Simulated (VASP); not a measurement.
A 63-atom supercell of BN (zinc blende) is built with Si on the N site with a neighbouring B vacancy in charge state +1. It is relaxed twice, with the total moment held at 1 and at 3 μB. In both runs the Si atom moves off the N site towards the vacancy. Level of theory: PBE GGA, VASP's PBE PAW potentials (set 64) (plane waves; VASP). Run with PREC = Normal, LREAL = Auto, ISYM = 0, NELECT = 251.0, EDIFF = 1E-5, 400 eV cut-off, 1×1×1 Γ-centred mesh, Gaussian smearing of 0.050 eV, potentials B N Si.

The cell is charged, with a uniform compensating background. The supercell is sampled at Γ alone, which is coarse: total energies, pressure and levels can be off, energies of defects by several tenths of an eV.

**Question.** Which spin state lies lower, and by how much?

**Answer.** The state with 1 μB lies lower, by 2.70 eV.

The cell is a supercell with a defect, built from BN (zinc blende).
